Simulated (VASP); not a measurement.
# Ge3P4 (C2/m) in VASP: single point with r2SCAN

Aim: the single point of Ge3P4 with r2SCAN.

All numbers are computed with VASP 6.6.1; they aren't measurements. Logs are shortened: lines on timing, memory, paths and dates and some standing lists are left out, and cuts for length are marked.

### 1 Starting point

The structure is monoclinic, space group C2/m (No. 12). Conventional cell: a = 11.202 Å, b = 3.762 Å, c = 6.518 Å, α = 90.00°, β = 102.37°, γ = 90.00°. Ge (site symmetry 2/m) is surrounded by 6 P at 2.63 to 2.71 Å. Around Ge (site symmetry m) lie 4 P at 2.35 to 2.43 Å. P (site symmetry m) is surrounded by 3 Ge at 2.35 to 2.63 Å. P (site symmetry m) has 4 Ge at 2.39 to 2.71 Å as nearest neighbours.

The cell was built by a generator and needn't be a form met in nature.

### 2 Single point, r2SCAN

INCAR reads:

```
PREC = Accurate
ENCUT = 520
EDIFF = 1E-6
ISMEAR = 0
SIGMA = 0.1
LREAL = F
LASPH = T
NELM = 150
ALGO = Normal
ISIF = 2
LWAVE = F
LCHARG = F
METAGGA = R2SCAN
LMIXTAU = T
KPAR = 8
```

KPOINTS reads:

```
regular mesh
0
Gamma
  8 8 6
```

POSCAR reads:

```
Ge3P4
1.0
    5.6008080000     -1.8810800000      0.0000000000
    5.6008080000      1.8810800000      0.0000000000
   -1.3962950000      0.0000000000      6.3669620000
Ge P
3 4
Direct
    0.0000000000      0.0000000000      0.0000000000
    0.6808210000      0.6808210000      0.6321580000
    0.3191790000      0.3191790000      0.3678420000
    0.6614460000      0.6614460000      0.9840260000
    0.3385540000      0.3385540000      0.0159740000
    0.1096100000      0.1096100000      0.4130130000
    0.8903900000      0.8903900000      0.5869870000
```

Potentials or basis: VASP PAW PBE potentials, release 64 (Ge_d, P).

Command:

```bash
cat potpaw_PBE.64/Ge_d/POTCAR potpaw_PBE.64/P/POTCAR > POTCAR
mpirun -np 8 vasp_std > vasp.out
```

OUTCAR:

```text
PREC = Accurate
   ENCUT = 520
   EDIFF = 1E-6
   ISMEAR = 0
   LREAL = F
   LASPH = T
   NELM = 150
   ISIF = 2
   METAGGA = R2SCAN

 ion  position               nearest neighbor table
   1  0.000  0.000  0.000-   4 2.63   4 2.63   5 2.63   5 2.63   6 2.71   7 2.71
   2  0.681  0.681  0.632-   4 2.35   6 2.39   6 2.39   7 2.43
   3  0.319  0.319  0.368-   5 2.35   7 2.39   7 2.39   6 2.43
   4  0.661  0.661  0.984-   2 2.35   1 2.63   1 2.63   5 2.71   5 2.71
   5  0.339  0.339  0.016-   3 2.35   1 2.63   1 2.63   4 2.71   4 2.71
   6  0.110  0.110  0.413-   2 2.39   2 2.39   3 2.43   1 2.71   7 2.92
   7  0.890  0.890  0.587-   3 2.39   3 2.39   2 2.43   1 2.71   6 2.92

  LATTYP: Found a base centered monoclinic cell.
 ALAT       =    11.2016160000
 B/A-ratio  =     0.3358586832
 C/A-ratio  =     0.5819044395
 COS(beta)  =    -0.2142125108

  Lattice vectors:

 A1 = (   5.6008080000,  -1.8810800000,   0.0000000000)
 A2 = (   5.6008080000,   1.8810800000,   0.0000000000)
 A3 = (  -1.3962950000,   0.0000000000,   6.3669620000)

Analysis of symmetry for initial positions (statically):
=====================================================================
 Subroutine PRICEL returns:
 Original cell was already a primitive cell.

 Routine SETGRP: Setting up the symmetry group for a
 base centered monoclinic supercell.

 Subroutine GETGRP returns: Found  4 space group operations
 (whereof  4 operations were pure point group operations)
 out of a pool of  4 trial point group operations.

The static configuration has the point symmetry C_2h.

Analysis of symmetry for dynamics (positions and initial velocities):
=====================================================================
 Subroutine PRICEL returns:
 Original cell was already a primitive cell.

 Routine SETGRP: Setting up the symmetry group for a
 base centered monoclinic supercell.

 Subroutine GETGRP returns: Found  4 space group operations
 (whereof  4 operations were pure point group operations)
 out of a pool of  4 trial point group operations.

The dynamic configuration has the point symmetry C_2h.

 Subroutine INISYM returns: Found  4 space group operations
 (whereof  4 operations are pure point group operations),
 and found     1 'primitive' translations

----------------------------------------------------------------------------------------

                                     Primitive cell

  volume of cell :     134.1591

  direct lattice vectors                    reciprocal lattice vectors
     5.600808000 -1.881080000  0.000000000     0.089272833 -0.265804750  0.019577816
     5.600808000  1.881080000  0.000000000     0.089272833  0.265804750  0.019577816
    -1.396295000  0.000000000  6.366962000     0.000000000  0.000000000  0.157060777

  length of vectors
     5.908257968  5.908257968  6.518270080     0.281078450  0.281078450  0.157060777

  position of ions in fractional coordinates (direct lattice)
     0.000000000  0.000000000  0.000000000
     0.680821000  0.680821000  0.632158000
     0.319179000  0.319179000  0.367842000
     0.661446000  0.661446000  0.984026000
     0.338554000  0.338554000  0.015974000
     0.109610000  0.109610000  0.413013000
     0.890390000  0.890390000  0.586987000

  ion indices of the primitive-cell ions
   primitive index   ion index
                 1           1
                 2           2
                 3           3
                 4           4
                 5           5
                 6           6
                 7           7

----------------------------------------------------------------------------------------

 KPOINTS: regular mesh

Automatic generation of k-mesh.
 Grid dimensions read from file:
 generate k-points for:    8    8    6

 Generating k-lattice:

  Cartesian coordinates                     Fractional coordinates (reciprocal lattice)
     0.011159104 -0.033225594  0.002447227     0.125000000  0.000000000  0.000000000
     0.011159104  0.033225594  0.002447227     0.000000000  0.125000000  0.000000000
     0.000000000  0.000000000  0.026176796     0.000000000  0.000000000  0.166666667

  Length of vectors
     0.035134806  0.035134806  0.026176796

  Shift w.r.t. Gamma in fractional coordinates (k-lattice)
     0.000000000  0.000000000  0.000000000

 Subroutine IBZKPT returns following result:
 ===========================================

 Found    114 irreducible k-points:

 Following reciprocal coordinates:
            Coordinates               Weight
  0.000000  0.000000  0.000000      1.000000
  0.125000  0.000000 -0.000000      4.000000
  0.250000  0.000000 -0.000000      4.000000
  0.375000  0.000000  0.000000      4.000000
  0.500000  0.000000 -0.000000      2.000000
  0.125000  0.125000 -0.000000      2.000000
[... 16 lines left out ...]
  0.125000  0.000000  0.166667      4.000000
  0.250000  0.000000  0.166667      4.000000
 [... further k-points ...]
   k-points           NKPTS =    114   k-points in BZ     NKDIM =    114   number of bands    NBANDS=     37
   number of dos      NEDOS =    301   number of ions     NIONS =      7
   total plane-waves  NPLWV = 110592
   dimension x,y,z NGX =    48 NGY =   48 NGZ =   48
   dimension x,y,z NGXF=    96 NGYF=   96 NGZF=   96
   ions per type =               3   4
   NGX,Y,Z   is equivalent  to a cutoff of  13.51, 13.51, 12.24 a.u.
   NGXF,Y,Z  is equivalent  to a cutoff of  27.01, 27.01, 24.48 a.u.
 SYSTEM =  unknown system
   PREC   = accura    normal or accurate (medium, high low for compatibility)
   ISTART =      0    job   : 0-new  1-cont  2-samecut
   ICHARG =      2    charge: 1-file 2-atom 10-const
   ISPIN  =      1    spin polarized calculation?
   LNONCOLLINEAR =      F non collinear calculations
   LSORBIT =      F    spin-orbit coupling
   LASPH  =      T    aspherical Exc in radial PAW
   ENCUT  =  520.0 eV  38.22 Ry    6.18 a.u.  10.99 10.99 12.12*2*pi/ulx,y,z
   NELM   =    150;   NELMIN=  2; NELMDL= -5     # of ELM steps
   EDIFF  = 0.1E-05   stopping-criterion for ELM
   LREAL  =      F    real-space projection
   EDIFFG = 0.1E-04   stopping-criterion for IOM
   NSW    =      0    number of steps for IOM
   IBRION =     -1    ionic relax: 0-MD 1-quasi-New 2-CG
   NFREE  =      0    steps in history (QN), initial steepest desc. (CG)
   ISIF   =      2    stress and relaxation
   ISYM   =      2    0-nonsym 1-usesym 2-fastsym
   POTIM  = 0.5000    time-step for ionic-motion
   TEBEG  =    0.0;   TEEND  =   0.0 temperature during run
   PSTRESS=    0.0 pullay stress
   NELECT =      62.0000    total number of electrons
   NUPDOWN=      -1.0000    fix difference up-down
   EMIN   =  10.00;   EMAX   =-10.00  energy-range for DOS
   EFERMI =   0.00;   METHOD = LEGACY
   ISMEAR =     0;   SIGMA  =   0.10  broadening in eV -4-tet -1-fermi 0-gaus
   EFERMI_NEDOS =   21; number of points for ismear=-14 and -15
   IALGO  =     38    algorithm
   IMIX   =      4    mixing-type and parameters
     AMIX     =   0.40;   BMIX     =  1.00
     AMIX_MAG =   1.60;   BMIX_MAG =  1.00
  volume/ion in A,a.u.               =      19.17       129.34
  Fermi-wavevector in a.u.,A,eV,Ry     =   1.265704  2.391833 21.796607  1.602005
  Thomas-Fermi vector in A             =   2.398943
   LORBIT       =      0    0 simple, 1 ext, 2 COOP (PROOUT), +10 PAW based schemes
   METAGGA = R2SCAN    functional components
   LHFCALC =     F    Hartree Fock is set to
   AEXX    =    0.0000 exact exchange contribution
   IVDW    =     0    specifies the selected vdW correction
   LEPSILON=     F    determine dielectric tensor
   LRPA    =     F    only Hartree local field effects (RPA)
 non-spin polarized calculation
 Gauss-broadening in eV      SIGMA  =   0.10
  energy-cutoff  :      520.00
  volume of cell :      134.16
 maximum number of plane-waves:      3630
 NGX is ok and might be reduce to    48
   NGX = 21   NGY = 21   NGZ = 25

 number of electron      62.0000007 magnetization

 Free energy of the ion-electron system (eV)
  ---------------------------------------------------
  ext. energy  EPLUGINS =         0.00000000
  ---------------------------------------------------
  free energy    TOTEN  =       -76.17807411 eV

  energy without entropy =      -76.16996454  energy(sigma->0) =      -76.17401932

 E-fermi :   6.5603     XC(G=0): -11.0769

 val. band max:        6.5471683868   @ k =   0.3750   0.1250   0.1667
 cond. band min:       6.5657418908   @ k =   0.1250   0.1250   0.5000
 fundamental gap:      0.0185735040
 Fermi energy:         6.5602674832

 k-point     1 :       0.0000    0.0000    0.0000
  band No.  band energies     occupation
      1     -19.5224      2.00000
      2     -19.5084      2.00000
      3     -19.5059      2.00000
      4     -19.5011      2.00000
      5     -19.4964      2.00000
      6     -19.4881      2.00000
[... 29 lines left out ...]
     36       9.1119      0.00000
     37       9.2757      0.00000

 k-point     2 :       0.1250    0.0000   -0.0000
  band No.  band energies     occupation
      1     -19.5218      2.00000
      2     -19.5099      2.00000
      3     -19.5050      2.00000
      4     -19.5002      2.00000
      5     -19.4950      2.00000
      6     -19.4881      2.00000
[... 29 lines left out ...]
     36       9.2046      0.00000
     37       9.6789      0.00000

 k-point     3 :       0.2500    0.0000   -0.0000
  band No.  band energies     occupation
      1     -19.5210      2.00000
      2     -19.5134      2.00000
      3     -19.5014      2.00000
      4     -19.4982      2.00000
      5     -19.4922      2.00000
      6     -19.4885      2.00000
[... 29 lines left out ...]
     36       9.4376      0.00000
     37      10.2862      0.00000
[... 761 lines left out ...]
 k-point    23 :       0.1250    0.0000    0.1667
  band No.  band energies     occupation
      1     -19.5218      2.00000
      2     -19.5099      2.00000
      3     -19.5049      2.00000
      4     -19.5004      2.00000
      5     -19.4950      2.00000
      6     -19.4880      2.00000
[... 29 lines left out ...]
     36       9.5853      0.00000
     37       9.8720      0.00000

 k-point    24 :       0.2500    0.0000    0.1667
  band No.  band energies     occupation
      1     -19.5210      2.00000
      2     -19.5133      2.00000
      3     -19.5014      2.00000
      4     -19.4984      2.00000
      5     -19.4922      2.00000
      6     -19.4885      2.00000
[... 29 lines left out ...]
     36       9.7932      0.00000
     37      10.4038      0.00000

 [... further k-points ...]

------------------------ aborting loop because EDIFF is reached ----------------------------------------

  FORCE on cell =-STRESS in cart. coord.  units (eV):
  Direction    XX          YY          ZZ          XY          YZ          ZX
  --------------------------------------------------------------------------------------
  -------------------------------------------------------------------------------------
  Total       -1.4327377     -1.6817663     -2.0285934      0.0000000      0.0000000      0.1078234
  in kB      -17.1102777    -20.0842691    -24.2262053      0.0000000      0.0000000      1.2876664
  external PRESSURE =     -20.4735840 kB  Pullay stress =       0.0000000 kB

 VOLUME and BASIS-vectors are now :
 -----------------------------------------------------------------------------
  energy-cutoff  :      520.00
  volume of cell :      134.16
      direct lattice vectors                 reciprocal lattice vectors
     5.600808000 -1.881080000  0.000000000     0.089272833 -0.265804750  0.019577816
     5.600808000  1.881080000  0.000000000     0.089272833  0.265804750  0.019577816
    -1.396295000  0.000000000  6.366962000     0.000000000  0.000000000  0.157060777

 POSITION                                       TOTAL-FORCE (eV/Angst)
 -----------------------------------------------------------------------------------
      0.00000      0.00000      0.00000        -0.000000      0.000000     -0.000000
      6.74362      0.00000      4.02493        -0.001707     -0.000000     -0.032913
      3.06170      0.00000      2.34204         0.001707     -0.000000      0.032913
      6.03527      0.00000      6.26526        -0.106077     -0.000000     -0.291267
      3.77005      0.00000      0.10171         0.106077     -0.000000      0.291267
      0.65112      0.00000      2.62964         0.274551     -0.000000      0.171489
      9.15420      0.00000      3.73732        -0.274551     -0.000000     -0.171489
 -----------------------------------------------------------------------------------
    total drift:                               -0.000000      0.000000      0.000000

  FREE ENERGIE OF THE ION-ELECTRON SYSTEM (eV)
  ---------------------------------------------------
  free  energy   TOTEN  =       -76.1780741134 eV

  energy  without entropy=      -76.1699645354  energy(sigma->0) =      -76.17401932
```

Run time: 5.1 min. Hardware: 8 MPI ranks of Intel Xeon Platinum 8488C (Sapphire Rapids), shared host; peak memory 0.66 GiB.

Results:

```
Free energy            : -76.1781 eV
Pressure               : -2.0 GPa
Largest force          : 0.324 eV/Å
Band gap on the k mesh : none (metal or under the smearing width)
```

Forces on the atoms (eV/Å):
```
Ge   0.000  0.000  0.000
Ge  -0.002  0.000 -0.033
Ge   0.002  0.000  0.033
P   -0.106  0.000 -0.291
P    0.106  0.000  0.291
P    0.275  0.000  0.171
P   -0.275  0.000 -0.171
```

Stress tensor (GPa, compression positive):
```
-1.71  0.00  0.13
 0.00 -2.01  0.00
 0.13  0.00 -2.42
```

Levels at points of the mesh, in eV from the Fermi level:
| k point | band 29 | band 30 | band 31 | band 32 | band 33 | band 34 |
| --- | --- | --- | --- | --- | --- | --- |
| (0.00, 0.00, 0.00) | -1.98 | -1.20 | -0.55 | -0.15 | 1.11 | 1.14 |
| (0.50, 0.00, 0.00) | -2.68 | -2.30 | -1.87 | 2.26 | 2.41 | 2.57 |
| (0.50, 0.50, 0.00) | -1.82 | -1.76 | -0.57 | 0.46 | 0.78 | 1.11 |
| (0.00, 0.00, 0.50) | -1.75 | -1.61 | -0.91 | -0.21 | 0.81 | 1.46 |
| (0.50, 0.00, 0.50) | -3.14 | -2.10 | -2.02 | -0.50 | 0.55 | 1.89 |
| (0.50, 0.50, 0.50) | -2.63 | -1.75 | 0.02 | 0.62 | 0.95 | 2.09 |

Caveat: the PAW data sets were made with another functional, which shifts forces and pressure a little.
